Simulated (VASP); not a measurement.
An input for the unnamed code (written as the equivalent of a VASP run, and not itself run):

Unnamed-code input:
```yaml
crystal:
  lattice:
    - [0.0000000, 4.1077300, 4.1077300]
    - [4.1077300, 0.0000000, 4.1077300]
    - [4.1077300, 4.1077300, 0.0000000]
  atoms:
    - { symbol: Na, position: [0.4900440, 0.5115460, 0.4984070] }
    - { symbol: Sb, position: [-0.0017460, 0.0065450, -0.0095130] }
    - { symbol: F, position: [0.7606980, 0.7903020, 0.2242240] }
    - { symbol: F, position: [0.2251650, 0.2180750, 0.7778150] }
    - { symbol: F, position: [0.2179020, 0.7769120, 0.7733410] }
    - { symbol: F, position: [0.7744560, 0.2177330, 0.2389610] }
    - { symbol: F, position: [0.7940190, 0.2136640, 0.7765190] }
    - { symbol: F, position: [0.2394610, 0.7652240, 0.2202460] }
kpoints:
  mp_grid: { grid: [5, 5, 5] }
hamiltonian:
  xc: lda
  pseudopotentials: { kind: paw }
scf:
  occupations: { method: fermi_dirac, width: 0.01 }
  max_iter: 100
output: { forces: true, stress: true, eigenvalues: true }
```

Question: Write the VASP files for the same calculation (LDA).

Answer: Several could match; the one computed here: 
File KPOINTS:
```
kpoints
0
Gamma
 5 5 5
```

**POSCAR**
```
NaSbF6
1.0
  0.0000000000   4.1077300000   4.1077300000
  4.1077300000   0.0000000000   4.1077300000
  4.1077300000   4.1077300000   0.0000000000
Na Sb F
1 1 6
Direct
  0.4900440000   0.5115460000   0.4984070000
 -0.0017460000   0.0065450000  -0.0095130000
  0.7606980000   0.7903020000   0.2242240000
  0.2251650000   0.2180750000   0.7778150000
  0.2179020000   0.7769120000   0.7733410000
  0.7744560000   0.2177330000   0.2389610000
  0.7940190000   0.2136640000   0.7765190000
  0.2394610000   0.7652240000   0.2202460000
```

INCAR:
```
SIGMA=0.01
LASPH=.TRUE.   # aspherical one-centre terms
ALGO=Normal
LWAVE=.FALSE.
ISMEAR=-1   # Fermi-Dirac
NELM=100
LCHARG=.FALSE.
ENCUT=400   # plane-wave cut-off (eV)
EDIFF=1E-6   # SCF stop (eV)
ISIF=2
LMAXMIX=4   # l cut-off of mixed one-centre charges
SYSTEM=NaSbF6
PREC=Accurate
LREAL=.FALSE.
```

POTCAR, in this order: Na_pv Sb F (LDA.64 set). Program: vasp_std.

The two are equivalent in intent, not identical: each code has its own PAW files, so the cut-off isn't converted (ENCUT is set for VASP's; basis.ecutwfc is left out, and the unnamed code then takes the one that its files recommend); the unnamed code stops its SCF on the density residual and VASP on the energy change (EDIFF); the unnamed code's lda is the Perdew-Wang form, while the LDA potentials of VASP carry Perdew-Zunger's.

The structure comes from a computed database's NaSbF6 entry (Fm-3m); how it stands against other phases isn't given here. The cell was not relaxed at this level, atoms are displaced from their ideal sites.
